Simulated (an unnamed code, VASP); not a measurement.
# Cross-check of HfO2 between VASP and the unnamed code, part 2 of 3

Wanted: the spread between two codes on one cell, functional and k mesh. Of the first pair: The structure shown is the start of the unnamed-code relaxation below; VASP solves that cell, so the two are compared at the walk's first step.

VASP 6.6.1 and the unnamed code.

So far: Set-up; the unnamed code: relaxation, PBE.

## Step 3: VASP: single point, PBE, start cell, pair 1

Level of this step: PBE; plane waves and PAW (Hf_pv, O) (VASP).

The same cell, functional, mesh and smearing now go to VASP, with its own data sets.

Lines of VASP's logs that name or quote its potential files are left out.

INCAR reads:

```
SYSTEM = HfO2
PREC = Accurate
ENCUT = 520
EDIFF = 1E-06
NELM = 120
ISMEAR = -1
SIGMA = 0.05
LREAL = .FALSE.
ALGO = Normal
GGA = PE
NBANDS = 132
LASPH = .TRUE.
LORBIT = 11
LWAVE = .FALSE.
LCHARG = .FALSE.
ISIF = 2
GGA_COMPAT = .FALSE.
EFERMI = MIDGAP
KPAR = 4
```

POSCAR reads:

```
HfO2
1.0
    7.2408890000      0.0000000000      0.0000000000
    0.0000000000      7.2408890000      0.0000000000
    0.0000000000      0.0000000000      7.2408890000
Hf O
10 20
Direct
    0.0995390207      0.0620379625      0.9261290982
    0.8703730992      0.4878620567      0.0311029488
    0.7775199979      0.2658980134      0.6042820156
    0.1413939642      0.6479669831      0.6529970284
    0.6013859624      0.8761990413      0.7907100910
    0.6162770897      0.6310200308      0.4143850292
    0.4439830524      0.3806359965      0.9298840239
    0.2578159947      0.3027450082      0.3951570035
    0.7997049810      0.9990090996      0.2483630118
    0.2788000203      0.7516430648      0.1658649925
    0.5749160082      0.1720349532      0.7874230637
    0.4351710128      0.7120620134      0.6193689753
    0.4664019846      0.5402400175      0.1707019677
    0.8292200032      0.9388240864      0.9534510196
    0.8605570393      0.5530889922      0.5913269766
    0.2385270648      0.2648939930      0.0935890607
    0.2659550505      0.3812559480      0.6892019751
    0.1131010294      0.9277759955      0.6792230899
    0.7487580600      0.9592349779      0.5392609941
    0.0859180413      0.9540310589      0.1978170084
    0.1909670208      0.5838620092      0.3777210229
    0.8261300512      0.6793790100      0.2330980353
    0.9711331026      0.2434100288      0.3965390161
    0.1257139835      0.6142520621      0.9482549726
    0.3590510778      0.9085510080      0.9436589899
    0.7112449866      0.2613220559      0.1354310224
    0.9396540950      0.2877939435      0.8387269850
    0.5151870164      0.8805139811      0.2821950454
    0.5417160793      0.3525730059      0.4654799984
    0.6431340130      0.5874720632      0.8793110901
```

KPOINTS reads:

```
Automatic mesh
0
Gamma
2 2 2
0 0 0
```

The projector-augmented-wave data sets are Hf_pv and O (PBE family, release 64).

On the command line:

```bash
mpirun -np 4 vasp_std
```

Numbers of over 12 decimals in the logs are rounded to 6 here.

What it wrote:

```text
[banner, memory and clock lines left out]
running    4 mpi-ranks, on    1 nodes
 distrk:  each k-point on    1 cores,    4 groups
 distr:  one band on    1 cores,    1 groups

 POSCAR found type information on POSCAR HfO
 POSCAR found :  2 types and      30 ions
|                                                                             |
|               ----> ADVICE to this user running VASP <----                  |
|                                                                             |
|     You have a (more or less) 'large supercell' and for larger cells it     |
|     might be more efficient to use real-space projection operators.         |
|     Therefore, try LREAL= Auto in the INCAR file.                           |
|     Mind: For very accurate calculation, you might also keep the            |
|     reciprocal projection scheme (i.e. LREAL=.FALSE.).                      |
|                                                                             |

 LDA part: xc-table for (Slater+PW92), standard interpolation
 POSCAR, INCAR and KPOINTS ok, starting setup
 FFT: planning ... GRIDC
 FFT: planning ... GRID_SOFT
 FFT: planning ... GRID
 WAVECAR not read
 entering main loop
       N       E                     dE             d eps       ncg     rms          rms(c)
DAV:   1     0.153892152983E+04    0.15389E+04   -0.12418E+05  2112   0.165E+03
DAV:   2    -0.230545758933E+03   -0.17695E+04   -0.17105E+04  2584   0.433E+02
DAV:   3    -0.350546661543E+03   -0.12000E+03   -0.11922E+03  2424   0.101E+02
DAV:   4    -0.353259939325E+03   -0.27133E+01   -0.27037E+01  2584   0.157E+01
DAV:   5    -0.353320326615E+03   -0.60387E-01   -0.60269E-01  2496   0.215E+00    0.156E+02
DAV:   6    -0.295710131944E+03    0.57610E+02   -0.32185E+02  2316   0.453E+01    0.136E+02
DAV:   7    -0.294550435929E+03    0.11597E+01   -0.21221E+01  2528   0.145E+01    0.837E+01
DAV:   8    -0.294449649884E+03    0.10079E+00   -0.26743E+00  2664   0.575E+00    0.193E+01
DAV:   9    -0.294304351633E+03    0.14530E+00   -0.59295E-01  2384   0.264E+00    0.605E+00
DAV:  10    -0.294305531950E+03   -0.11803E-02   -0.10478E-01  2616   0.105E+00    0.786E-01
DAV:  11    -0.294304057418E+03    0.14745E-02   -0.20453E-02  2760   0.577E-01    0.659E-01
DAV:  12    -0.294304607251E+03   -0.54983E-03   -0.34683E-03  2560   0.181E-01    0.165E-01
DAV:  13    -0.294304762576E+03   -0.15532E-03   -0.56101E-04  2472   0.756E-02    0.117E-01
DAV:  14    -0.294304868417E+03   -0.10584E-03   -0.15482E-04  2384   0.431E-02    0.796E-02
DAV:  15    -0.294304878313E+03   -0.98958E-05   -0.30412E-05  2472   0.176E-02    0.528E-02
DAV:  16    -0.294304880158E+03   -0.18452E-05   -0.10787E-05  2192   0.116E-02    0.915E-03
DAV:  17    -0.294304880721E+03   -0.56290E-06   -0.14585E-06  1792   0.394E-03
   1 F= -.29430488E+03 E0= -.29430488E+03  d E =-.493542E-12
```

Hardware: 4 MPI ranks of Intel Xeon Platinum 8488C (Sapphire Rapids), shared host.

From OUTCAR (step 3):

```text
ion  position               nearest neighbor table
   1  0.100  0.062  0.926-  18 2.04  27 2.10  20 2.12  16 2.15  14 2.16  25 2.19  10 3.12   9 3.22
                             7 3.40   2 3.58   4 3.60   3 3.61
   2  0.870  0.488  0.031-  22 2.04  27 2.07  30 2.11  26 2.14  24 2.15   7 3.27   6 3.49   3 3.55
                             4 3.56   1 3.58  10 3.65   5 3.84
   3  0.778  0.266  0.604-  23 2.06  27 2.07  29 2.08  11 2.09  15 2.17  19 2.28   6 3.20   9 3.23
                             5 3.38   7 3.48   2 3.55   1 3.61   8 3.80   4 3.84
   4  0.141  0.648  0.653-  18 2.05  21 2.08  17 2.15  24 2.15  12 2.19  15 2.19   8 3.23   7 3.55
                             2 3.56   1 3.60  10 3.74   3 3.84   5 3.85   6 3.85
   5  0.601  0.876  0.791-  14 2.08  25 2.09  12 2.10  11 2.15  19 2.19  30 2.21   6 3.25   3 3.38
                            10 3.69   9 3.72   2 3.84   4 3.85
   6  0.616  0.631  0.414-  22 2.04  12 2.07  29 2.12  28 2.17  13 2.17  15 2.26  19 2.72  10 3.16
                             3 3.20   9 3.21   5 3.25   2 3.49   8 3.52   4 3.85
   7  0.444  0.381  0.930-  11 2.06  16 2.08  13 2.10  30 2.11  17 2.17  26 2.59  24 2.86   2 3.27
                             1 3.40  10 3.40   3 3.48   4 3.55   8 3.67
   8  0.258  0.303  0.395-  21 2.10  23 2.12  29 2.15  17 2.20  16 2.21  13 2.81   4 3.23   6 3.52
                            10 3.65   7 3.67   3 3.80
   9  0.800  0.999  0.248-  20 2.13  19 2.16  26 2.16  14 2.19  28 2.25  22 2.32  23 2.41   6 3.21
                             1 3.22   3 3.23   5 3.72
  10  0.279  0.752  0.166-  20 2.04  13 2.05  25 2.05  21 2.06  28 2.12  24 2.17   1 3.12   6 3.16
                             7 3.40   8 3.65   2 3.65   5 3.69   4 3.74
  11  0.575  0.172  0.787-   7 2.06   3 2.09   5 2.15
  12  0.435  0.712  0.619-   6 2.07   5 2.10   4 2.19
  13  0.466  0.540  0.171-  10 2.05   7 2.10   6 2.17   8 2.81
  14  0.829  0.939  0.953-   5 2.08   1 2.16   9 2.19
  15  0.861  0.553  0.591-   3 2.17   4 2.19   6 2.26
  16  0.239  0.265  0.094-   7 2.08   1 2.15   8 2.21
  17  0.266  0.381  0.689-   4 2.15   7 2.17   8 2.20
  18  0.113  0.928  0.679-   1 2.04   4 2.05
  19  0.749  0.959  0.539-   9 2.16   5 2.19   3 2.28   6 2.72
  20  0.086  0.954  0.198-  10 2.04   1 2.12   9 2.13
  21  0.191  0.584  0.378-  10 2.06   4 2.08   8 2.10
  22  0.826  0.679  0.233-   6 2.04   2 2.04   9 2.32
  23  0.971  0.243  0.397-   3 2.06   8 2.12   9 2.41
  24  0.126  0.614  0.948-   2 2.15   4 2.15  10 2.17   7 2.86
  25  0.359  0.909  0.944-  10 2.05   5 2.09   1 2.19
  26  0.711  0.261  0.135-   2 2.14   9 2.16   7 2.59
  27  0.940  0.288  0.839-   3 2.07   2 2.07   1 2.10
  28  0.515  0.881  0.282-  10 2.12   6 2.17   9 2.25
  29  0.542  0.353  0.465-   3 2.08   6 2.12   8 2.15
  30  0.643  0.587  0.879-   2 2.11   7 2.11   5 2.21

  LATTYP: Found a simple cubic cell.
 ALAT       =     7.2408890000

 Subroutine GETGRP returns: Found  1 space group operations
 (whereof  1 operations were pure point group operations)

The static configuration has the point symmetry C_1 .

 Found      8 irreducible k-points:

   k-points           NKPTS =      8   k-points in BZ     NKDIM =      8   number of bands    NBANDS=    132

   dimension x,y,z NGX =    54 NGY =   54 NGZ =   54
   dimension x,y,z NGXF=   108 NGYF=  108 NGZF=  108

   ENCUT  =  520.0 eV  38.22 Ry    6.18 a.u.  13.46 13.46 13.46*2*pi/ulx,y,z

   NELECT =     220.0000    total number of electrons

 k-points in reciprocal lattice and weights: Automatic mesh
   0.00000000  0.00000000  0.00000000       0.125
   0.50000000  0.00000000  0.00000000       0.125
   0.00000000  0.50000000  0.00000000       0.125
   0.00000000  0.00000000  0.50000000       0.125
   0.50000000  0.50000000  0.00000000       0.125
   0.00000000  0.50000000  0.50000000       0.125
   0.50000000  0.00000000  0.50000000       0.125
   0.50000000  0.50000000  0.50000000       0.125

 average (electrostatic) potential at core
       1 -38.6936       2 -39.1719       3 -38.6922       4 -38.8059       5 -38.9179
       6 -38.6325       7 -39.1898       8 -40.2034       9 -39.1872      10 -38.4465
      11 -71.0891      12 -70.8841      13 -71.0112      14 -70.8665      15 -70.7231
      16 -71.4888      17 -71.0857      18 -70.2187      19 -71.0902      20 -71.3379
      21 -71.8435      22 -70.9372      23 -71.0745      24 -71.5218      25 -70.9620
      26 -70.4968      27 -71.2176      28 -70.6035      29 -71.2869      30 -71.3671

 E-fermi :   4.3677

 k-point     1 :       0.0000    0.0000    0.0000
  band No.  band energies     occupation
    ...
    106       2.3093      2.00000
    107       2.3811      2.00000
    108       2.7164      2.00000
    109       2.8123      2.00000
    110       2.9372      2.00000
    111       5.7983      0.00000
    112       6.1968      0.00000
    113       6.3383      0.00000
    114       6.4415      0.00000
    115       6.5730      0.00000
    ...

 k-point     2 :       0.5000    0.0000    0.0000
  band No.  band energies     occupation
    ...
    106       2.2306      2.00000
    107       2.4654      2.00000
    108       2.5823      2.00000
    109       2.6291      2.00000
    110       2.7284      2.00000
    111       6.0028      0.00000
    112       6.1507      0.00000
    113       6.3216      0.00000
    114       6.4463      0.00000
    115       6.6098      0.00000
    ...

 k-point     3 :       0.0000    0.5000    0.0000
  band No.  band energies     occupation
    ...
    106       2.2679      2.00000
    107       2.3198      2.00000
    108       2.6936      2.00000
    109       2.7782      2.00000
    110       2.9208      2.00000
    111       5.8878      0.00000
    112       6.1377      0.00000
    113       6.2208      0.00000
    114       6.4892      0.00000
    115       6.5401      0.00000
    ...

  Total      -22.8219027    -22.7219869     -3.8534106     -8.3547412     -2.9282171     -9.0161875
  in kB      -96.3134105    -95.8917443    -16.2622336    -35.2588315    -12.3577153    -38.0502792
  external PRESSURE =     -69.4891295 kB  Pullay stress =       0.0000000 kB

  energy-cutoff  :      520.00
  volume of cell :      379.64
      direct lattice vectors                 reciprocal lattice vectors
     7.240889000  0.000000000  0.000000000     0.138104589  0.000000000  0.000000000
     0.000000000  7.240889000  0.000000000     0.000000000  0.138104589  0.000000000
     0.000000000  0.000000000  7.240889000     0.000000000  0.000000000  0.138104589

 POSITION                                       TOTAL-FORCE (eV/Angst)
 -----------------------------------------------------------------------------------
      0.72075      0.44921      6.70600        -0.944163     -1.093394     -1.519423
      6.30227      3.53255      0.22521        -1.599736     -0.047356      0.185983
      5.62994      1.92534      4.37554         0.666526      0.100734      0.283595
      1.02382      4.69186      4.72828        -0.541615      1.339956      0.271265
      4.35457      6.34446      5.72544        -0.278128      0.979483      0.333910
      4.46239      4.56915      3.00052         0.261694     -0.175304     -0.565826
      3.21483      2.75614      6.73319         0.245947     -0.597228     -0.256221
      1.86682      2.19214      2.86129        -0.638587      1.690299     -0.356168
      5.79058      7.23371      1.79837        -0.466015      0.153245     -0.651731
      2.01876      5.44256      1.20101         1.027795      1.179416     -0.326946
      4.16290      1.24569      5.70164        -0.455131      0.042705      0.307558
      3.15102      5.15596      4.48478         0.385669      0.548201      0.149003
      3.37716      3.91182      1.23603        -0.317208     -0.404822      0.335707
      6.00429      6.79792      6.90383        -0.060510     -0.060713      0.456695
      6.23120      4.00486      4.28173        -0.298134      0.112480     -0.287922
      1.72715      1.91807      0.67767         0.596210      0.044366      0.300065
      1.92575      2.76063      4.99044        -0.083010     -0.361841     -0.157146
      0.81895      6.71792      4.91818         0.016194     -0.423792      0.333601
      5.42167      6.94571      3.90473        -0.405123      0.472015      0.092842
      0.62212      6.90803      1.43237        -0.496037      0.114819      0.023842
      1.38277      4.22768      2.73504        -0.519148     -1.824898      0.715920
      5.98192      4.91931      1.68784         0.107192      0.156656     -0.057528
      7.03187      1.76251      2.87129         0.905923     -0.709385      0.297472
      0.91028      4.44773      6.86621        -0.188736     -0.118431      0.452563
      2.59985      6.57872      6.83293         0.516326      0.153181     -0.224119
      5.15005      1.89220      0.98064         0.890513      0.252171     -0.283402
      6.80393      2.08388      6.07313         0.251971     -0.533424     -0.141924
      3.73041      6.37570      2.04334         0.044920     -0.304184     -0.305841
      3.92251      2.55294      3.37049         0.344396      0.156540     -0.110922
      4.65686      4.25382      6.36699         1.030007     -0.841496      0.705095
 -----------------------------------------------------------------------------------
    total drift:                               -0.000907      0.004714      0.001429

  FREE ENERGIE OF THE ION-ELECTRON SYSTEM (eV)
  ---------------------------------------------------
  free  energy   TOTEN  =      -294.3048807213 eV

  energy  without entropy=     -294.3048807213  energy(sigma->0) =     -294.30488072

 total charge
# of ion       s       p       d       tot
------------------------------------------
    1        0.308   6.577   1.485   8.371
    2        0.307   6.543   1.419   8.270
    3        0.317   6.612   1.476   8.404
    4        0.305   6.576   1.406   8.286
    5        0.300   6.561   1.395   8.256
    6        0.311   6.596   1.483   8.389
    7        0.300   6.552   1.421   8.273
    8        0.279   6.436   1.287   8.002
    9        0.282   6.497   1.323   8.101
   10        0.334   6.702   1.535   8.572
   11        1.561   3.529   0.000   5.090
   12        1.562   3.526   0.000   5.088
   13        1.567   3.542   0.000   5.109
   14        1.559   3.501   0.000   5.060
   15        1.556   3.465   0.000   5.021
   16        1.560   3.503   0.000   5.063
   17        1.558   3.481   0.000   5.039
   18        1.566   3.458   0.000   5.025
   19        1.557   3.461   0.000   5.018
   20        1.565   3.528   0.000   5.094
   21        1.566   3.537   0.000   5.103
   22        1.564   3.515   0.000   5.079
   23        1.562   3.473   0.000   5.035
   24        1.557   3.501   0.000   5.058
   25        1.561   3.530   0.000   5.091
   26        1.560   3.422   0.000   4.983
   27        1.564   3.549   0.000   5.113
   28        1.559   3.470   0.000   5.029
   29        1.562   3.513   0.000   5.076
   30        1.564   3.496   0.000   5.060
--------------------------------------------------
tot         34.275 135.653  14.228 184.157

[... 3 further parts left out ...]
```

The run ends at a pressure of -6.95 GPa, with forces up to 2.1 eV/Å.

## Step 4: Differences

Known differences besides the potentials themselves: the data sets hold 380 valence electrons in the unnamed code (on its PAW soft_1 files) and 220 in VASP; the cutoff is 420 eV in the unnamed code and 520 eV in VASP. Total energies have different zeros and are not compared.

Forces on 9 of the 30 atoms, those with the largest forces and the largest differences (eV/Å; atoms numbered as in POSCAR):

| atom | unnamed code x, y, z | VASP x, y, z |
| --- | --- | --- |
| Hf1 | -0.936, -1.056, -1.561 | -0.944, -1.093, -1.519 |
| Hf2 | -1.563, -0.039, 0.229 | -1.600, -0.047, 0.186 |
| Hf4 | -0.628, 1.384, 0.296 | -0.542, 1.340, 0.271 |
| Hf8 | -0.601, 1.526, -0.366 | -0.639, 1.690, -0.356 |
| Hf10 | 0.988, 1.196, -0.309 | 1.028, 1.179, -0.327 |
| O18 | 0.018, -0.350, 0.238 | 0.016, -0.424, 0.334 |
| O20 | -0.488, 0.150, 0.137 | -0.496, 0.115, 0.024 |
| O21 | -0.574, -1.829, 0.675 | -0.519, -1.825, 0.716 |
| O30 | 1.043, -0.803, 0.668 | 1.030, -0.841, 0.705 |

The forces differ by 45 meV/Å r.m.s., which is 7.6 % of the r.m.s. force of 0.592 eV/Å (both taken over all components).

## Step 5: unnamed code: relaxation, PBE

This run makes the geometry at which the two programs are then compared. The cell compared in this pair holds 386.44 Å³, against 379.64 Å³ for the pair before.

The structure compared here is the end of the unnamed-code relaxation.

This is the run of step 2 again, met here at its other cell.

[end of part 2 of 3]

[Lines on the potential files, build, host, timing and source positions are cut from VASP's logs without a mark.]

[Logs are printed without paths, hosts, clocks, repeated set-up lines and the standing remarks that a program may print on its own settings, such as how far it seeks lower states.]

[Hosts, paths, dates, database ids (printed as entryN), source tags and the programs' standing remarks are cut or masked in the printed files.]

[VASP runs that did not converge can be left out without a line of their own.]
